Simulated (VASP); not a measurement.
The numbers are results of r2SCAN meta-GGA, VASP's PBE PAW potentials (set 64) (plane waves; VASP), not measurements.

The input files of a VASP run:

**KPOINTS**
```
Automatic mesh
0
G
 4 4 4
0 0 0
```

### POSCAR
```
Hg3(SF)2
1.0
 -4.0634893747   4.0634893747   4.0634893747
  4.0634893747  -4.0634893747   4.0634893747
  4.0634893747   4.0634893747  -4.0634893747
Hg S F
6 4 4
Cart
  0.0000000000   6.0952340620   1.3947506277
 -0.0000000000   2.0317446873   2.6687387470
  1.3947506277   0.0000000000   6.0952340620
  2.6687387470  -0.0000000000   2.0317446874
  6.0952340620   1.3947506277   0.0000000000
  2.0317446873   2.6687387470  -0.0000000000
  1.7038160886   5.7673054633  -1.7038160886
  2.3596732861   2.3596732861   2.3596732861
  5.7673054633  -1.7038160886   1.7038160886
 -1.7038160886   1.7038160886   5.7673054633
 -0.2567333026   3.8067560721   0.2567333026
  0.2567333026   0.2567333026   0.2567333026
  3.8067560721   0.2567333026  -0.2567333026
  0.2567333026  -0.2567333026   3.8067560721
```

INCAR:
```
SYSTEM = Hg3(SF)2
PREC = Accurate
ENCUT = 520
EDIFF = 1E-6
NELM = 100
ALGO = Normal
LREAL = Auto
LASPH = .TRUE.
ISMEAR = 0
SIGMA = 0.05
METAGGA = R2SCAN
LMIXTAU = .TRUE.
LMAXMIX = 6
LWAVE = .FALSE.
LCHARG = .FALSE.
IBRION = 2
ISIF = 3
NSW = 60
EDIFFG = -0.02
```

POTCAR, in this order: Hg S F (PBE.64 set). Program: vasp_std.

The resulting files:

**OSZICAR**
```
       N       E                     dE             d eps       ncg     rms          rms(c)
DAV:   1     0.725974973165E+03    0.72597E+03   -0.63755E+04  1184   0.163E+03
DAV:   2    -0.314610888569E+03   -0.10406E+04   -0.99678E+03  1266   0.410E+02
DAV:   3    -0.397225011635E+03   -0.82614E+02   -0.81596E+02  1342   0.116E+02
DAV:   4    -0.398687988413E+03   -0.14630E+01   -0.14573E+01  1280   0.153E+01
DAV:   5    -0.398706887298E+03   -0.18899E-01   -0.18891E-01  1374   0.170E+00    0.260E+01
DAV:   6    -0.364316803290E+03    0.34390E+02   -0.30639E+01  1484   0.503E+01    0.259E+01
DAV:   7    -0.351734055915E+03    0.12583E+02   -0.97032E+00  1228   0.148E+01    0.189E+01
DAV:   8    -0.365209964921E+03   -0.13476E+02   -0.47286E+00  1230   0.151E+01    0.519E+00
DAV:   9    -0.351534473270E+03    0.13675E+02   -0.23534E+00  1228   0.960E+00    0.221E+00
DAV:  10    -0.352751364206E+03   -0.12169E+01   -0.13433E+00  1210   0.482E+00    0.162E+00
DAV:  11    -0.352771164183E+03   -0.19800E-01   -0.33274E-02  1320   0.663E-01    0.152E+00
DAV:  12    -0.352811087022E+03   -0.39923E-01   -0.77212E-03  1218   0.542E-01    0.117E+00
DAV:  13    -0.352431395075E+03    0.37969E+00   -0.22253E-01  1196   0.307E+00    0.879E-01
DAV:  14    -0.352844028523E+03   -0.41263E+00   -0.15120E-01  1194   0.226E+00    0.601E-01
DAV:  15    -0.352847040180E+03   -0.30117E-02   -0.65545E-03  1216   0.543E-01    0.412E-01
DAV:  16    -0.352847758516E+03   -0.71834E-03   -0.33890E-03  1200   0.263E-01    0.351E-01
DAV:  17    -0.352846156059E+03    0.16025E-02   -0.40109E-04  1274   0.103E-01    0.233E-01
DAV:  18    -0.352847899216E+03   -0.17432E-02   -0.44968E-04  1196   0.131E-01    0.867E-02
DAV:  19    -0.352848157935E+03   -0.25872E-03   -0.19193E-04  1196   0.756E-02    0.332E-02
DAV:  20    -0.352848164433E+03   -0.64980E-05   -0.41830E-06  1142   0.109E-02    0.388E-02
DAV:  21    -0.352848107463E+03    0.56970E-04   -0.34349E-05  1196   0.283E-02    0.178E-02
DAV:  22    -0.352848168770E+03   -0.61306E-04   -0.46278E-05  1192   0.397E-02    0.239E-02
DAV:  23    -0.352848171985E+03   -0.32149E-05   -0.60960E-06   968   0.132E-02    0.194E-02
DAV:  24    -0.352848173451E+03   -0.14665E-05   -0.49418E-07   628   0.451E-03    0.183E-02
DAV:  25    -0.352848172701E+03    0.74959E-06   -0.11206E-07   610   0.147E-03
   1 F= -.35284817E+03 E0= -.35284817E+03  d E =-.352848E+03
       N       E                     dE             d eps       ncg     rms          rms(c)
DAV:   1    -0.353644516271E+03   -0.79634E+00   -0.18546E+01  1184   0.248E+01    0.777E+00
DAV:   2    -0.352927810744E+03    0.71671E+00   -0.22334E+00  1188   0.910E+00    0.239E+00
DAV:   3    -0.352869974803E+03    0.57836E-01   -0.22266E-01  1184   0.263E+00    0.240E+00
DAV:   4    -0.352854201015E+03    0.15774E-01   -0.37768E-02  1222   0.119E+00    0.152E+00
DAV:   5    -0.352786603997E+03    0.67597E-01   -0.47377E-02  1184   0.136E+00    0.271E-01
DAV:   6    -0.352844979920E+03   -0.58376E-01   -0.47177E-02  1184   0.127E+00    0.131E-01
DAV:   7    -0.352863277171E+03   -0.18297E-01   -0.48770E-03  1188   0.389E-01    0.810E-02
DAV:   8    -0.352863904570E+03   -0.62740E-03   -0.14159E-03  1218   0.181E-01    0.567E-02
DAV:   9    -0.352862926962E+03    0.97761E-03   -0.31291E-04  1196   0.108E-01    0.239E-02
DAV:  10    -0.352864129391E+03   -0.12024E-02   -0.32752E-04  1186   0.118E-01    0.132E-02
DAV:  11    -0.352864157116E+03   -0.27725E-04   -0.31848E-05  1244   0.266E-02    0.536E-03
DAV:  12    -0.352864157757E+03   -0.64065E-06   -0.37060E-06  1006   0.109E-02
   2 F= -.35286416E+03 E0= -.35286416E+03  d E =-.159851E-01
       N       E                     dE             d eps       ncg     rms          rms(c)
DAV:   1    -0.352968467847E+03   -0.10431E+00   -0.22911E+00  1184   0.866E+00    0.260E+00
DAV:   2    -0.352878046594E+03    0.90421E-01   -0.28896E-01  1190   0.323E+00    0.768E-01
DAV:   3    -0.352870662591E+03    0.73840E-02   -0.28335E-02  1184   0.976E-01    0.770E-01
DAV:   4    -0.352869829558E+03    0.83303E-03   -0.38389E-03  1202   0.366E-01    0.528E-01
DAV:   5    -0.352862352244E+03    0.74773E-02   -0.52819E-03  1184   0.442E-01    0.102E-01
DAV:   6    -0.352866820510E+03   -0.44683E-02   -0.64081E-03  1184   0.467E-01    0.508E-02
DAV:   7    -0.352870262064E+03   -0.34416E-02   -0.73537E-04  1184   0.146E-01    0.274E-02
DAV:   8    -0.352870328479E+03   -0.66414E-04   -0.22214E-04  1192   0.790E-02    0.216E-02
DAV:   9    -0.352870360369E+03   -0.31890E-04   -0.24275E-05  1252   0.293E-02    0.909E-03
DAV:  10    -0.352870416294E+03   -0.55926E-04   -0.25786E-05  1188   0.320E-02    0.300E-03
DAV:  11    -0.352870422748E+03   -0.64532E-05   -0.26107E-06   936   0.944E-03    0.176E-03
DAV:  12    -0.352870422380E+03    0.36712E-06   -0.49506E-07   628   0.335E-03
   3 F= -.35287042E+03 E0= -.35287042E+03  d E =-.222497E-01
       N       E                     dE             d eps       ncg     rms          rms(c)
DAV:   1    -0.352878369426E+03   -0.79467E-02   -0.50375E-01  1186   0.315E+00    0.680E-01
DAV:   2    -0.352874788366E+03    0.35811E-02   -0.34270E-02  1286   0.884E-01    0.229E-01
DAV:   3    -0.352874570312E+03    0.21805E-03   -0.19940E-03  1230   0.263E-01    0.149E-01
DAV:   4    -0.352874491614E+03    0.78699E-04   -0.39527E-04  1226   0.113E-01    0.937E-02
DAV:   5    -0.352874277146E+03    0.21447E-03   -0.32923E-04  1186   0.111E-01    0.417E-02
DAV:   6    -0.352874273494E+03    0.36517E-05   -0.47224E-04  1184   0.122E-01    0.187E-02
DAV:   7    -0.352874553487E+03   -0.27999E-03   -0.67935E-05  1188   0.456E-02    0.122E-02
DAV:   8    -0.352874569505E+03   -0.16018E-04   -0.79842E-06  1082   0.134E-02    0.421E-03
DAV:   9    -0.352874576972E+03   -0.74670E-05   -0.87566E-06  1188   0.170E-02    0.172E-03
DAV:  10    -0.352874579362E+03   -0.23897E-05   -0.10518E-06   728   0.576E-03    0.134E-03
DAV:  11    -0.352874579280E+03    0.82018E-07   -0.10005E-07   598   0.142E-03
   4 F= -.35287458E+03 E0= -.35287458E+03  d E =-.415690E-02
       N       E                     dE             d eps       ncg     rms          rms(c)
DAV:   1    -0.352891819381E+03   -0.17240E-01   -0.18875E+00  1186   0.609E+00    0.133E+00
DAV:   2    -0.352878653328E+03    0.13166E-01   -0.12770E-01  1286   0.171E+00    0.446E-01
DAV:   3    -0.352877878750E+03    0.77458E-03   -0.74483E-03  1230   0.504E-01    0.291E-01
DAV:   4    -0.352877546809E+03    0.33194E-03   -0.14836E-03  1226   0.220E-01    0.182E-01
DAV:   5    -0.352876767771E+03    0.77904E-03   -0.12391E-03  1186   0.215E-01    0.804E-02
DAV:   6    -0.352876723726E+03    0.44045E-04   -0.17630E-03  1184   0.237E-01    0.352E-02
DAV:   7    -0.352877807293E+03   -0.10836E-02   -0.26737E-04  1188   0.910E-02    0.234E-02
DAV:   8    -0.352877862090E+03   -0.54797E-04   -0.29822E-05  1250   0.258E-02    0.800E-03
DAV:   9    -0.352877889111E+03   -0.27021E-04   -0.30049E-05  1184   0.309E-02    0.312E-03
DAV:  10    -0.352877896750E+03   -0.76393E-05   -0.36191E-06   980   0.105E-02    0.245E-03
DAV:  11    -0.352877896757E+03   -0.68812E-08   -0.24221E-07   628   0.231E-03
   5 F= -.35287790E+03 E0= -.35287790E+03  d E =-.747438E-02
```

OUTCAR:
```
------------------------ aborting loop because EDIFF is reached ----------------------------------------
  FORCE on cell =-STRESS in cart. coord.  units (eV):
  Direction    XX          YY          ZZ          XY          YZ          ZX
  --------------------------------------------------------------------------------------
  Total        0.0462636      0.0462636      0.0462636      0.0000000      0.0000000      0.0000000
  in kB        0.2696806      0.2696806      0.2696806      0.0000000      0.0000000      0.0000000
  external PRESSURE =       0.2696806 kB  Pullay stress =       0.0000000 kB
  volume of cell :      274.85
      direct lattice vectors                 reciprocal lattice vectors
    -4.095876883  4.095876883  4.095876883     0.000000000  0.122073982  0.122073982
     4.095876883 -4.095876883  4.095876883     0.122073982  0.000000000  0.122073982
     4.095876883  4.095876883 -4.095876883     0.122073982  0.122073982  0.000000000
 POSITION                                       TOTAL-FORCE (eV/Angst)
 -----------------------------------------------------------------------------------
     -0.00000      6.14382      1.40266        -0.000000      0.000000      0.005425
      0.00000      2.04794      2.69322        -0.000000      0.000000     -0.005425
      1.40266     -0.00000      6.14382         0.005425      0.000000     -0.000000
      2.69322      0.00000      2.04794        -0.005425      0.000000     -0.000000
      6.14382      1.40266     -0.00000         0.000000      0.005425     -0.000000
      2.04794      2.69322      0.00000         0.000000     -0.005425     -0.000000
      1.72826      5.82414     -1.72826        -0.000594     -0.000594      0.000594
      2.36762      2.36762      2.36762         0.000594      0.000594      0.000594
      5.82414     -1.72826      1.72826        -0.000594      0.000594     -0.000594
     -1.72826      1.72826      5.82414         0.000594     -0.000594     -0.000594
     -0.26358      3.83230      0.26358        -0.004468     -0.004468      0.004468
      0.26358      0.26358      0.26358         0.004468      0.004468      0.004468
      3.83230      0.26358     -0.26358        -0.004468      0.004468     -0.004468
      0.26358     -0.26358      3.83230         0.004468     -0.004468     -0.004468
 -----------------------------------------------------------------------------------
    total drift:                               -0.000008     -0.000008     -0.000012
  FREE ENERGIE OF THE ION-ELECTRON SYSTEM (eV)
  ---------------------------------------------------
  free  energy   TOTEN  =      -352.8778967569 eV

  energy  without entropy=     -352.8778967569  energy(sigma->0) =     -352.87789676

 reached required accuracy - stopping structural energy minimisation
```
(Selected blocks of OUTCAR.)

### CONTCAR
```
Hg3(SF)2
   1.00000000000000
    -4.0958768829381951    4.0958768829381951    4.0958768829381951
     4.0958768829381951   -4.0958768829381951    4.0958768829381951
     4.0958768829381951    4.0958768829381951   -4.0958768829381951
  Hg              S               F
     6     4     4
Direct
     0.9212281354594243    0.1712281354594243    0.7500000000000000
     0.5787718645405757    0.3287718645405757    0.2500000000000000
     0.7500000000000000    0.9212281354594243    0.1712281354594243
     0.2500000000000000    0.5787718645405757    0.3287718645405757
     0.1712281354594243    0.7500000000000000    0.9212281354594243
     0.3287718645405757    0.2500000000000000    0.5787718645405757
     0.5000000000000000    0.0000000000000000    0.9219512815422475
     0.5780487184577525    0.5780487184577525    0.5780487184577525
     0.0000000000000000    0.9219512815422475    0.5000000000000000
     0.9219512815422475    0.5000000000000000    0.0000000000000000
     0.5000000000000000    0.0000000000000000    0.4356484754663227
     0.0643515245336772    0.0643515245336772    0.0643515245336772
     0.0000000000000000    0.4356484754663227    0.5000000000000000
     0.4356484754663227    0.5000000000000000    0.0000000000000000
```

Energy and stress use the plane-wave basis of the starting cell.

The structure comes from a computed database's Hg3F2S2 entry (I2_13); how it stands against other phases isn't given here. This run relaxes it. Symmetry was kept, so distortions that lower it aren't found. The start is the result of an earlier pass.
